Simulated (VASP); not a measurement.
```
CELL_PARAMETERS angstrom
      0.00000     9.07559     9.07559
      9.07559     0.00000     9.07559
      9.07559     9.07559     0.00000
ATOMIC_POSITIONS crystal
  Sn 0.00000 0.00000 0.00000
  Sn 0.00000 0.00000 0.33333
  Sn 0.00000 0.00000 0.66667
  Sn 0.00000 0.33333 0.00000
  Sn 0.00000 0.33333 0.33333
  Sn 0.00000 0.33333 0.66667
  Sn 0.00000 0.66667 0.00000
  Sn 0.00000 0.66667 0.33333
  Sn 0.00000 0.66667 0.66667
  Sn 0.33333 0.00000 0.00000
  Sn 0.33333 0.00000 0.33333
  Sn 0.33333 0.00000 0.66667
  Sn 0.33333 0.33333 0.00000
  Sn 0.33333 0.33333 0.33333
  Sn 0.49914 0.49844 0.50055
  Sn 0.33137 0.33219 0.66451
  Sn 0.33333 0.66667 0.00000
  Sn 0.33237 0.66513 0.33191
  Sn 0.33190 0.66985 0.66358
  Sn 0.66667 0.00000 0.00000
  Sn 0.66667 0.00000 0.33333
  Sn 0.66667 0.00000 0.66667
  Sn 0.66667 0.33333 0.00000
  Sn 0.66856 0.33587 0.33574
  Sn 0.66526 0.33495 0.66752
  Sn 0.66667 0.66667 0.00000
  Sn 0.66656 0.66978 0.33515
  Sn 0.66667 0.66667 0.66667
  Se 0.16667 0.16667 0.16667
  Se 0.16667 0.16667 0.50000
  Se 0.16667 0.16667 0.83333
  Se 0.16667 0.50000 0.16667
  Se 0.16667 0.50000 0.50000
  Se 0.16667 0.50000 0.83333
  Se 0.16667 0.83333 0.16667
  Se 0.16667 0.83333 0.50000
  Se 0.16667 0.83333 0.83333
  Se 0.50000 0.16667 0.16667
  Se 0.50000 0.16667 0.50000
  Se 0.50000 0.16667 0.83333
  Se 0.50000 0.50000 0.16667
  Se 0.50000 0.50000 0.83333
  Se 0.50000 0.83333 0.16667
  Se 0.50000 0.83333 0.50000
  Se 0.50000 0.83333 0.83333
  Se 0.83333 0.16667 0.16667
  Se 0.83333 0.16667 0.50000
  Se 0.83333 0.16667 0.83333
  Se 0.83333 0.50000 0.16667
  Se 0.83333 0.50000 0.50000
  Se 0.83333 0.50000 0.83333
  Se 0.83333 0.83333 0.16667
  Se 0.83333 0.83333 0.50000
  Se 0.83333 0.83333 0.83333
```
Cell charge +1.

Calculation: PBE GGA, VASP's PBE PAW potentials (set 64) (plane waves; VASP 6.6.1). Run with PREC = Normal, LREAL = Auto, ISYM = 0, NELECT = 267.0, EDIFF = 1E-5, 400 eV cut-off, 1×1×1 Γ-centred mesh, Gaussian smearing of 0.050 eV, potentials Sn Se. The cell's moment is fixed (NUPDOWN = 1).

The cell is charged, with a uniform compensating background. The supercell is sampled at Γ alone, which is coarse: total energies, pressure and levels can be off, energies of defects by several tenths of an eV. The run has a spin-polarised start.

### Question
The ions are relaxed. Give the cell that the relaxation ends in.

### Answer

```
CELL_PARAMETERS angstrom
      0.00000     9.07559     9.07559
      9.07559     0.00000     9.07559
      9.07559     9.07559     0.00000
ATOMIC_POSITIONS crystal
  Sn 0.99949 0.00059 0.99985
  Sn 0.00006 0.00163 0.32884
  Sn 0.99948 0.99967 0.67075
  Sn 0.99968 0.33561 0.00017
  Sn 0.00057 0.33402 0.33291
  Sn 0.99914 0.32982 0.67158
  Sn 0.99950 0.66604 0.99963
  Sn 0.00011 0.67109 0.32835
  Sn 0.99887 0.66726 0.66647
  Sn 0.33529 0.00068 0.00004
  Sn 0.33304 0.00036 0.33333
  Sn 0.32989 0.99999 0.67108
  Sn 0.33442 0.33595 0.99496
  Sn 0.33298 0.33366 0.33258
  Sn 0.49989 0.50004 0.49992
  Sn 0.33274 0.33555 0.65843
  Sn 0.33476 0.66604 0.99964
  Sn 0.32574 0.66560 0.34224
  Sn 0.33476 0.67299 0.65849
  Sn 0.66366 0.00027 0.99984
  Sn 0.66941 0.00141 0.32874
  Sn 0.66648 0.00085 0.66641
  Sn 0.66482 0.33529 0.99991
  Sn 0.66489 0.32742 0.34124
  Sn 0.67387 0.33527 0.65769
  Sn 0.66509 0.66538 0.00469
  Sn 0.66651 0.66547 0.34157
  Sn 0.66645 0.66782 0.66699
  Se 0.16672 0.16557 0.16544
  Se 0.16566 0.16521 0.50350
  Se 0.16190 0.16116 0.83950
  Se 0.16641 0.50209 0.16502
  Se 0.16752 0.49940 0.49991
  Se 0.16784 0.50022 0.83064
  Se 0.16194 0.83868 0.16055
  Se 0.16731 0.83173 0.50021
  Se 0.16114 0.83800 0.84029
  Se 0.50239 0.16552 0.16528
  Se 0.49957 0.16729 0.50031
  Se 0.50099 0.16727 0.83082
  Se 0.49886 0.49902 0.16957
  Se 0.50134 0.50014 0.83069
  Se 0.49930 0.83187 0.16944
  Se 0.50092 0.83183 0.50002
  Se 0.49800 0.83363 0.83506
  Se 0.83873 0.16188 0.16042
  Se 0.83287 0.16748 0.50016
  Se 0.83756 0.16129 0.83893
  Se 0.83260 0.49900 0.16948
  Se 0.83306 0.49961 0.50004
  Se 0.83397 0.49701 0.83520
  Se 0.83865 0.83826 0.16069
  Se 0.83461 0.83391 0.49673
  Se 0.83372 0.83339 0.83472
```
Cell charge +1. The cell ends with 1.00 μB, on the first 30 sites 0.06 0.01 0.01 0.01 0.00 0.01 0.01 0.01 0.00 0.01 0.00 0.01 0.01 0.00 0.13 0.04 0.01 0.04 0.03 0.01 0.01 0.00 0.01 0.03 0.04 0.01 0.04 0.00 0.00 0.00 μB.

### Question
How much energy does the relaxation gain?

### Answer
The energy (σ→0) changes by -3.4 meV/atom, in 13 ionic steps.

The cell is a supercell with a defect, built from a database entry that may be metastable or hypothetical: Sn_Se, charge +1.
